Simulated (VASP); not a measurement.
## LiVO2 with r2SCAN: from relaxation to properties

Wanted: the relaxed cell of LiVO2 and its properties. The steps: magnetic order: ferromagnetic, magnetic order: antiferromagnetic, q = (0, 0, 1/2), magnetic order: antiferromagnetic, q = (1/2, 1/2, 1/2), magnetic order: antiferromagnetic, q = (1/2, 1/2, 0), the orders side by side, relaxing cell and atoms (r2SCAN), second relaxation, single point with fields (r2SCAN), band structure (r2SCAN) and total and projected DOS (r2SCAN). Left out of this account: 1 further run (phonons: its modes failed a check). The start is a cell from a database of measured crystal structures.

Program: VASP 6.6.1. Level of theory: r2SCAN, spin-polarised from a ferromagnetic start (one magnetic atom a cell); plane waves and PAW (Li_sv, V_sv, O), in the first sound run; inputs show where later runs differ. Results are calculated unless marked as measured.

Report form: the programs' logs are mostly left out.

**1. The starting structure**

The structure is trigonal, space group R-3m (No. 166). The conventional cell has a = 2.837 Å, b = 2.837 Å, c = 14.773 Å, α = 90.00°, β = 90.00°, γ = 120.00°. Nearest to Li lie 6 O at 2.12 Å. V has 6 O at 1.98 Å nearest. Nearest to O lie 3 V at 1.98 Å and 3 Li at 2.12 Å. Farther neighbours and most contacts between anions are not listed.

Structure file:

```cif
data_structure
_symmetry_space_group_name_H-M 'P 1'
_symmetry_Int_Tables_number 1
_cell_length_a 2.8373
_cell_length_b 2.8373
_cell_length_c 5.1898
_cell_angle_alpha 90.000
_cell_angle_beta 105.864
_cell_angle_gamma 120.000
_cell_volume 34.33
loop_
_atom_site_label
_atom_site_type_symbol
_atom_site_fract_x
_atom_site_fract_y
_atom_site_fract_z
_atom_site_occupancy
Li1 Li 0.00000 0.00000 0.00000 1
V2 V 0.00000 0.50000 0.50000 1
O3 O 0.48360 0.24180 0.72540 1
O4 O 0.51640 0.75820 0.27460 1
```

**2. Magnetic order: ferromagnetic**

The properties of a magnet depend on its order, so a few collinear patterns are compared first on the cell as listed, beginning with all moments parallel. r2SCAN adds the kinetic-energy density, costs more than a GGA and is run with LASPH.

INCAR reads:

```
SYSTEM = LiVO2
PREC = Accurate
ENCUT = 650
EDIFF = 1E-06
NELM = 100
ISMEAR = 0
SIGMA = 0.05
LREAL = .FALSE.
ALGO = Normal
METAGGA = R2SCAN
LASPH = .TRUE.
NBANDS = 24
ISPIN = 2
MAGMOM = 0 2 0 0
LMAXMIX = 4
LORBIT = 11
LWAVE = .FALSE.
LCHARG = .FALSE.
KPAR = 8
ISIF = 2
```

POSCAR reads:

```
LiVO2
1.0
   -2.8373000000      0.0000000000      0.0000000000
    1.4186500000     -2.4571738782      0.0000000000
    1.4186500000      0.8190579594      4.9244666667
Li V O
1 1 2
Direct
    0.0000000000      0.0000000000      0.0000000000
    0.0000000000      0.5000000000      0.5000000000
    0.4836000000      0.2418000000      0.7254000000
    0.5164000000      0.7582000000      0.2746000000
```

KPOINTS reads:

```
Automatic mesh
0
Gamma
9 9 9
0 0 0
```

The projector-augmented-wave data sets are Li_sv, V_sv and O (PBE family, release 64).

Started as:

```sh
> mpirun -np 8 vasp_std
```

Run time: 49 s. Hardware: 8 MPI ranks of Intel Xeon 6975P-C (Granite Rapids), shared host; peak memory 2.5 GiB; 5.2 min of CPU time.

The PAW data sets were made with PBE, which is usual practice but a small mismatch for other functionals. At this level the cell is under a pressure of 11.7 GPa, so at these settings it is away from equilibrium.

Numbers from this step:

```
SCF cycles                                        : 19
electrons                                         : 28
bands                                             : 24
irreducible k-points                              : 85
symmetry operations                               : 12
free energy (TOTEN)                               : -38.58 eV
energy at zero smearing                           : -38.58 eV
Fermi energy                                      : 7.892 eV
pressure                                          : 11.70 GPa
moment of the cell, from the last line of the log : 2 μB
metallic                                          : yes
```

Spin moment in the PAW sphere by atom:

| atom | spin moment in the PAW sphere (μB) |
| --- | --- |
| Li1 | 0.00 |
| V2 | 1.82 |
| O3 | 0.03 |
| O4 | 0.03 |

Force by atom:

```csv
atom,x (eV/Å),y (eV/Å),z (eV/Å),size
Li1,0.000,0.000,0.000,0.000
V2,0.000,0.000,0.000,0.000
O3,0.000,0.000,0.985,0.985
O4,0.000,0.000,-0.985,0.985
```

The run ends ferromagnetic with a largest moment of 1.82 μB, and the mesh shows no gap.

**3. Magnetic order: antiferromagnetic, q = (0, 0, 1/2)**

This step: r2SCAN, spin-polarised from an antiferromagnetic start; plane waves and PAW (Li_sv, V_sv, O) (VASP 6.6.1).

System of this step: LiVO2. Symmetry: R-3m, No. 166, trigonal system. Conventional cell: a = 2.837 Å, b = 2.837 Å, c = 14.773 Å, α = 90.00°, β = 90.00°, γ = 120.00°. Li has 6 O at 2.12 Å nearest. Nearest to V lie 6 O at 1.98 Å. O has 3 V at 1.98 Å and 3 Li at 2.12 Å nearest. Farther neighbours and most contacts between anions are not listed.

Next, a pattern with opposite moments, which needs a doubled cell; q is given in the reciprocal vectors of the primitive cell.

Changes to INCAR since step 2:

```diff
@@ -11,5 +11,5 @@
 LASPH = .TRUE.
-NBANDS = 24
+NBANDS = 40
 ISPIN = 2
-MAGMOM = 0 2 0 0
+MAGMOM = 0 0 2 -2 0 0 0 0
 LMAXMIX = 4
```

POSCAR reads:

```
LiVO2
1.0
   -2.8373000000      0.0000000000      0.0000000000
    1.4186500000     -2.4571738782      0.0000000000
    2.8373000000      1.6381159188      9.8489333334
Li V O
2 2 4
Direct
    0.0000000000      0.0000000000      0.0000000000
    0.0000000000      0.0000000000      0.5000000000
    0.0000000000      0.5000000000      0.2500000000
    0.0000000000      0.5000000000      0.7500000000
    0.4836000000      0.2418000000      0.3627000000
    0.4836000000      0.2418000000      0.8627000000
    0.5164000000      0.7582000000      0.1373000000
    0.5164000000      0.7582000000      0.6373000000
```

KPOINTS is that of step 2.

Started as:

```sh
> mpirun -np 8 vasp_std
```

It took 2.6 min on 8 MPI ranks; peak memory 4.7 GiB.

Numbers from this step:

- SCF cycles: 17
- electrons: 56
- bands: 40
- free energy (TOTEN): -77.1708 eV
- energy at zero smearing: -77.1695 eV
- Fermi energy: 7.894 eV
- pressure: 11.73 GPa

Spin moment in the PAW sphere by atom:

```csv
atom,spin moment in the PAW sphere (μB)
Li1,0.00
Li2,0.00
V3,1.82
V4,-1.82
O5,0.03
O6,-0.03
O7,0.03
O8,-0.03
```

Force by atom:

```
atom  x (eV/Å)  y (eV/Å)  z (eV/Å)   size
 Li1     0.000     0.000     0.000  0.000
 Li2     0.000     0.000     0.000  0.000
  V3     0.000     0.000     0.000  0.000
  V4     0.000     0.000     0.000  0.000
  O5     0.000     0.000     0.981  0.981
  O6     0.000     0.000     0.981  0.981
  O7     0.000     0.000    -0.981  0.981
  O8     0.000     0.000    -0.981  0.981
```

The energy lies -0.5 meV an atom from the first pattern. The run ends antiferromagnetic with a largest moment of 1.82 μB, and the mesh shows no gap.

**4. Magnetic order: antiferromagnetic, q = (1/2, 1/2, 1/2)**

INCAR is that of step 3.

POSCAR reads:

```
LiVO2
1.0
   -5.6746000000      0.0000000000      0.0000000000
   -1.4186500000     -2.4571738782      0.0000000000
   -1.4186500000      0.8190579594      4.9244666667
Li V O
2 2 4
Direct
    0.0000000000      0.0000000000      0.0000000000
    0.5000000000      0.0000000000      0.0000000000
    0.5000000000      0.5000000000      0.5000000000
    0.0000000000      0.5000000000      0.5000000000
    0.7582000000      0.2418000000      0.7254000000
    0.2582000000      0.2418000000      0.7254000000
    0.7418000000      0.7582000000      0.2746000000
    0.2418000000      0.7582000000      0.2746000000
```

KPOINTS reads:

```
Automatic mesh
0
Gamma
9 9 5
0 0 0
```

Started as:

```sh
> mpirun -np 8 vasp_std
```

Wall time 3.4 min (8 MPI ranks); peak memory 5.7 GiB.

The gap is read on the k-mesh alone, so it is an upper bound where the band edges lie off the mesh. At this level the cell is under a pressure of 9.9 GPa, so at these settings it is away from equilibrium.

Numbers from this step:

- irreducible k-points: 115
- symmetry operations: 4
- free energy (TOTEN): -77.3490 eV
- Fermi energy: 7.631 eV
- pressure: 9.890 GPa
- metallic: no
- valence top at k: 0.2222, 0.3333, 0.2
- conduction bottom at k: 0, 0, 0
- least direct gap at k: 0, 0.2222, 0
- gap on the k-mesh: 0.4735 eV
- least direct gap on the k-mesh: 0.6191 eV

Spin moment in the PAW sphere by atom:

```
atom  spin moment in the PAW sphere (μB)
 Li1                                0.00
 Li2                                0.00
  V3                                1.65
  V4                               -1.65
  O5                                0.01
  O6                               -0.01
  O7                               -0.01
  O8                                0.01
```

Force by atom:

| atom | x (eV/Å) | y (eV/Å) | z (eV/Å) | size |
| --- | --- | --- | --- | --- |
| Li1 | 0.00 | 0.00 | 0.00 | 0.00 |
| Li2 | 0.00 | 0.00 | 0.00 | 0.00 |
| V3 | 0.00 | 0.00 | 0.00 | 0.00 |
| V4 | 0.00 | 0.00 | 0.00 | 0.00 |
| O5 | -0.33 | 0.19 | 1.20 | 1.26 |
| O6 | -0.33 | 0.19 | 1.20 | 1.26 |
| O7 | 0.33 | -0.19 | -1.20 | 1.26 |
| O8 | 0.33 | -0.19 | -1.20 | 1.26 |

The energy lies -22.9 meV an atom from the first pattern. The run ends antiferromagnetic with a largest moment of 1.65 μB, and the mesh shows a gap of 0.47 eV.

**5. Magnetic order: antiferromagnetic, q = (1/2, 1/2, 0)**

INCAR is that of step 4.

POSCAR reads:

```
LiVO2
1.0
   -5.6746000000      0.0000000000      0.0000000000
   -1.4186500000     -2.4571738782      0.0000000000
    1.4186500000      0.8190579594      4.9244666667
Li V O
2 2 4
Direct
    0.0000000000      0.0000000000      0.0000000000
    0.5000000000      0.0000000000      0.0000000000
    0.7500000000      0.5000000000      0.5000000000
    0.2500000000      0.5000000000      0.5000000000
    0.1209000000      0.2418000000      0.7254000000
    0.6209000000      0.2418000000      0.7254000000
    0.8791000000      0.7582000000      0.2746000000
    0.3791000000      0.7582000000      0.2746000000
```

KPOINTS reads:

```
Automatic mesh
0
Gamma
9 9 9
0 0 0
```

Started as:

```sh
> mpirun -np 8 vasp_std
```

Wall time 5.7 min (8 MPI ranks); peak memory 8.5 GiB; 36 min of CPU time.

Numbers from this step:

* irreducible k-points: 205
* free energy (TOTEN): -77.3485 eV
* Fermi energy: 7.622 eV
* pressure: 9.894 GPa
* valence top at k: -0.4444, 0.2222, 0
* least direct gap at k: 0.1111, -0.2222, 0.1111
* gap on the k-mesh: 0.5336 eV
* least direct gap on the k-mesh: 0.6177 eV

Force by atom:

(Unchanged from step 4.)

The energy lies -22.8 meV an atom from the first pattern. The run ends antiferromagnetic with a largest moment of 1.65 μB, and the mesh shows a gap of 0.53 eV.

**6. The orders side by side**

This step: collinear orders at r2SCAN; plane waves and PAW (VASP 6.6.1).

This step runs nothing: it gathers the runs above.

Patterns, by row:

```csv
start,atoms,energy less that of the first (meV/atom),largest site moment (μB),end state
ferromagnetic,4,0,1.82,ferromagnetic
"antiferromagnetic, q = (0, 0, 1/2)",8,-0.5,1.82,antiferromagnetic
"antiferromagnetic, q = (1/2, 1/2, 1/2)",8,-22.9,1.65,antiferromagnetic
"antiferromagnetic, q = (1/2, 1/2, 0)",8,-22.8,1.65,antiferromagnetic
```

The session goes on in the lowest magnetic state found: antiferromagnetic, q = (1/2, 1/2, 1/2). The next one lies 0.1 meV an atom higher. Differences this small don't decide the order on unrelaxed cells.

**7. Relaxing cell and atoms (r2SCAN)**

This step: r2SCAN, spin-polarised from an antiferromagnetic start; plane waves and PAW (Li_sv, V_sv, O) (VASP 6.6.1).

Properties are meant for the cell that this level of theory prefers, so cell and atoms are relaxed first (ISIF = 3) until forces and stress are small; EDIFFG sets the threshold.

Changes to INCAR since step 5:

```diff
@@ -13,3 +13,3 @@
 ISPIN = 2
-MAGMOM = 0 0 2 -2 0 0 0 0
+MAGMOM = -0 0 1.65 -1.65 0.01 -0.01 -0.01 0.01
 LMAXMIX = 4
@@ -19,2 +19,5 @@
 KPAR = 8
-ISIF = 2
+IBRION = 2
+NSW = 60
+ISIF = 3
+EDIFFG = -0.01
```

POSCAR reads:

```
LiVO2
1.0
   -5.6746000000      0.0000000000      0.0000000000
   -1.4186500000     -2.4571738782      0.0000000000
   -1.4186500000      0.8190579594      4.9244666667
Li V O
2 2 4
Direct
    0.0000000000      0.0000000000      0.0000000000
    0.5000000000      0.0000000000      0.0000000000
    0.5000000000      0.5000000000      0.5000000000
    0.0000000000      0.5000000000      0.5000000000
    0.7582000000      0.2418000000      0.7254000000
    0.2582000000      0.2418000000      0.7254000000
    0.7418000000      0.7582000000      0.2746000000
    0.2418000000      0.7582000000      0.2746000000
```

KPOINTS reads:

```
Automatic mesh
0
Gamma
9 9 5
0 0 0
```

Started as:

```sh
> mpirun -np 8 vasp_std
```

It took 21 min on 8 MPI ranks; peak memory 6 GiB.

The magnetic order is the lowest of the few collinear ones that converged above; longer or canted patterns were not tried. The cell is doubled for it, so bands and modes from the zone boundary of the chemical cell fold onto Γ and the labels are those of the larger cell. The run keeps the 4 symmetry operations of its start, so it cannot find a distortion of lower symmetry.

Relaxation path:

| step | energy less that of the first step (eV) | largest force (eV/Å) | pressure (GPa) | volume (Å³) |
| --- | --- | --- | --- | --- |
| 1 | 0.0000 | 1.2595 | 9.89 | 68.66 |
| 2 | -0.0364 | 0.8940 | -10.48 | 74.05 |
| 3 | -0.1755 | 0.1227 | -1.87 | 71.40 |
| 4 | -0.1755 | 0.1307 | -1.66 | 71.34 |
| 5 | -0.1998 | 0.1005 | -0.47 | 70.75 |
| 6 | -0.2023 | 0.1543 | 0.10 | 70.50 |
| 7 | -0.2075 | 0.0212 | -0.45 | 70.41 |
| 8 | -0.2076 | 0.0169 | -0.52 | 70.39 |
| 9 | -0.2078 | 0.0343 | 0.28 | 70.09 |
| 10 | -0.2080 | 0.0158 | -0.03 | 70.21 |
| 11 | -0.2080 | 0.0180 | 0.01 | 70.20 |
| 12 | -0.2080 | 0.0052 | -0.01 | 70.17 |

```csv
cell as run,before,after,change
a (Å),5.675,5.799,+2.2 %
b (Å),2.837,2.874,+1.3 %
c (Å),5.190,5.155,-0.7 %
β (°),74.14,72.82,-1.8 %
γ (°),60.00,60.29,+0.5 %
volume (Å³/atom),8.58,8.77,+2.2 %
```

The atoms that moved most (Å, as changes of fractional coordinates times the final cell):

```
atom      dx      dy      dz  length
  O7   0.014  -0.008  -0.044   0.047
  O8   0.014  -0.008  -0.044   0.047
  O5  -0.014   0.008   0.044   0.047
  O6  -0.014   0.008   0.044   0.047
```

The relaxed structure:

```cif
data_structure
_symmetry_space_group_name_H-M 'P 1'
_symmetry_Int_Tables_number 1
_cell_length_a 5.7989
_cell_length_b 2.8742
_cell_length_c 5.1548
_cell_angle_alpha 90.000
_cell_angle_beta 72.816
_cell_angle_gamma 60.287
_cell_volume 70.17
loop_
_atom_site_label
_atom_site_type_symbol
_atom_site_fract_x
_atom_site_fract_y
_atom_site_fract_z
_atom_site_occupancy
Li1 Li 0.00000 0.00000 0.00000 1
Li2 Li 0.50000 0.00000 0.00000 1
V3 V 0.50000 0.50000 0.50000 1
V4 V 0.00000 0.50000 0.50000 1
O5 O 0.75822 0.24178 0.73453 1
O6 O 0.25822 0.24178 0.73453 1
O7 O 0.74178 0.75822 0.26547 1
O8 O 0.24178 0.75822 0.26547 1
```

Numbers from this step:

* irreducible k-points: 115
* free energy (TOTEN): -77.5571 eV
* Fermi energy: 7.068 eV
* pressure: -0.01201 GPa
* valence top at k: -0.1111, 0.2222, 0.2
* least direct gap at k: 0, 0.2222, 0
* SCF cycles over all ionic steps: 123
* gap on the k-mesh: 0.5102 eV
* least direct gap on the k-mesh: 0.6816 eV

Spin moment in the PAW sphere by atom:

| atom | spin moment in the PAW sphere (μB) |
| --- | --- |
| Li1 | 0.00 |
| Li2 | 0.00 |
| V3 | 1.70 |
| V4 | -1.70 |
| O5 | 0.01 |
| O6 | -0.01 |
| O7 | -0.01 |
| O8 | 0.01 |

It ends with a largest force of 0.005 eV/Å and a pressure of -0.01 GPa.

**8. Second relaxation**

The basis stayed that of the start cell while the cell moved. A rerun from the cell reached resets it; the error of the finite cutoff stays.

INCAR is that of step 7.

POSCAR reads:

```
LiVO2
1.0
   -5.7987314157      0.0290240832      0.0374455266
   -1.4371150572     -2.4891562955      0.0000000000
   -1.4873043481      0.8586955658      4.8603059837
Li V O
2 2 4
Direct
    0.0000000000      0.0000000000      0.0000000000
    0.5000000000      0.0000000000      0.0000000000
    0.5000000000      0.5000000000      0.5000000000
    0.0000000000      0.5000000000      0.5000000000
    0.7582167536      0.2417832464      0.7345268979
    0.2582167536      0.2417832464      0.7345268979
    0.7417832464      0.7582167536      0.2654731021
    0.2417832464      0.7582167536      0.2654731021
```

KPOINTS is that of step 7.

Started as:

```sh
> mpirun -np 8 vasp_std
```

Run time: 2.9 min. Hardware: 8 MPI ranks; peak memory 5.8 GiB.

Little changed from the start: no atom moved by 0.005 Å and no cell edge by 0.1 %.

This step gave:

```yaml
free_energy_toten: -77.5634 eV
pressure: -0.02096 GPa
scf_cycles_over_all_ionic_steps: 19
gap_on_the_k_mesh: 0.5104 eV
least_direct_gap_on_the_k_mesh: 0.6819 eV
```

It ends with a largest force of 0.005 eV/Å and a pressure of -0.02 GPa. The volume moved by under 0.01 %: the run met its threshold at the first step.

**9. Single point with fields (r2SCAN)**

The relaxed cell gets a fresh self-consistent run, on a basis set for its own volume, to fix the density and to check the remaining stress.

Changes to INCAR since step 8:

```diff
@@ -17,7 +17,5 @@
 LWAVE = .FALSE.
-LCHARG = .FALSE.
-KPAR = 8
-IBRION = 2
-NSW = 60
-ISIF = 3
-EDIFFG = -0.01
+LCHARG = .TRUE.
+ISIF = 2
+LELF = .TRUE.
+LVHAR = .TRUE.
```

POSCAR is that of step 8.

KPOINTS is that of step 8.

Started as:

```sh
> mpirun -np 8 vasp_std
```

The job ended after 3 min (8 MPI ranks; peak memory 2.2 GiB; 24 min of CPU time).

With spin, VASP writes an ELF for each channel.

This step gave:

| Quantity | Value |
| --- | --- |
| SCF cycles | 19 |

Valence electrons inside each PAW sphere by angular momentum. Sphere charges, by row:

| atom | s (e) | p (e) | d (e) | tot (e) |
| --- | --- | --- | --- | --- |
| Li1 | 2.013 | 0.016 | 0 | 2.029 |
| Li2 | 2.013 | 0.016 | 0 | 2.029 |
| V3 | 2.228 | 6.256 | 3.002 | 11.48 |
| V4 | 2.228 | 6.256 | 3.002 | 11.48 |
| O5 | 1.556 | 3.538 | 0 | 5.094 |
| O6 | 1.556 | 3.538 | 0 | 5.094 |
| O7 | 1.556 | 3.538 | 0 | 5.094 |
| O8 | 1.556 | 3.538 | 0 | 5.094 |

Spin density in the bc plane at fractional x = 0.000, with atoms of Li and V within 0.2 Å of it.

Ten even steps from '0' (-2.1 e/Å³) to '9' (0.0 e/Å³):
```
999999999999999
999999999999999
999999999999999
999999999999999
999999999999999
999999999999999
999999999999999
999999999999999
999999999999999
999987788778999
999985455458999
999985211258999
999996200269999
999985211258999
999985455458999
999987788778999
999999999999999
999999999999999
999999999999999
999999999999999
999999999999999
999999999999999
999999999999999
999999999999999
999999999999999
999999999999999
```
Columns run along b (2.9 Å), rows up along c (5.2 Å). Atoms in or near the plane, at fractional coordinates: Li at (0.00, 0.00), V at (0.50, 0.50).

Valence density in the bc plane at fractional x = 0.000, with atoms of Li and V within 0.2 Å of it. It is the smooth field of the valence electrons, not physical close to the nuclei.

Ten even steps from '0' (0 e/Å³) to '9' (14 e/Å³):
```
531000000000013
110000000000001
000000000000000
000000000000000
000000000000000
000000000000000
000000000000000
000000000000000
000000000000000
000001122110000
000002455420000
000013688631000
000014799741000
000013688631000
000002455420000
000001122110000
000000000000000
000000000000000
000000000000000
000000000000000
000000000000000
000000000000000
000000000000000
110000000000001
531000000000013
751000000000015
```
Columns run along b (2.9 Å), rows up along c (5.2 Å). Atoms in or near the plane, at fractional coordinates: Li at (0.00, 0.00), V at (0.50, 0.50).

Electrostatic potential energy in the bc plane at fractional x = 0.000, with atoms of Li and V within 0.2 Å of it. With pseudopotentials it is smooth inside the atoms' cores, unlike the true potential.

Ten even steps from '_' (-60 eV) to '@' (2 eV):
```
__::++%%@@@@@@@@@@@@@@@@%%++::
==++##%%@@@@@@@@@@@@@@@@%%##++
%%%%%%@@@@@@@@@@@@@@@@@@@@%%%%
@@@@@@@@@@@@@@@@@@@@@@@@@@@@@@
@@@@@@@@@@@@@@@@@@@@@@@@@@@@@@
@@@@@@@@@@@@@@@@@@@@@@@@@@@@@@
@@@@@@@@@@@@@@@@@@@@@@@@@@@@@@
@@@@@@@@@@@@%%%%%%%%@@@@@@@@@@
@@@@@@@@%%##**++++**##%%@@@@@@
@@@@@@%%**==--::::--==**%%@@@@
@@@@@@##++--..____..--++##@@@@
@@@@%%**--..________..--**%%@@
@@@@%%**--..________..--**%%@@
@@@@%%**--..________..--**%%@@
@@@@@@##++--..____..--++##@@@@
@@@@@@%%**==--::::--==**%%@@@@
@@@@@@@@%%##**++++**##%%@@@@@@
@@@@@@@@@@@@%%%%%%%%@@@@@@@@@@
@@@@@@@@@@@@@@@@@@@@@@@@@@@@@@
@@@@@@@@@@@@@@@@@@@@@@@@@@@@@@
@@@@@@@@@@@@@@@@@@@@@@@@@@@@@@
@@@@@@@@@@@@@@@@@@@@@@@@@@@@@@
%%%%%%@@@@@@@@@@@@@@@@@@@@%%%%
==++##%%@@@@@@@@@@@@@@@@%%##++
__::++%%@@@@@@@@@@@@@@@@%%++::
____==##@@@@@@@@@@@@@@@@##==__
```
Columns run along b (2.9 Å; values clipped at the 3rd and 97th percentile), rows up along c (5.2 Å). Atoms in or near the plane, at fractional coordinates: Li at (0.00, 0.00), V at (0.50, 0.50).

In this run the pressure is -0.02 GPa, small enough to go on.

[end of part 1 of 2]

[Lines on the potential files, build, host, timing and source positions are cut from VASP's logs without a mark.]

[Logs are printed without paths, hosts, clocks, repeated set-up lines and the standing remarks that a program may print on its own settings, such as how far it seeks lower states.]

[Hosts, paths, dates, database ids (printed as entryN), source tags and the programs' standing remarks are cut or masked in the printed files.]

[A measured line is paired with the nearest computed mode of its activity, which favours agreement.]

[In band tables of VASP the shares of atoms and orbitals are scaled to a sum of 1 inside the atoms' spheres.]
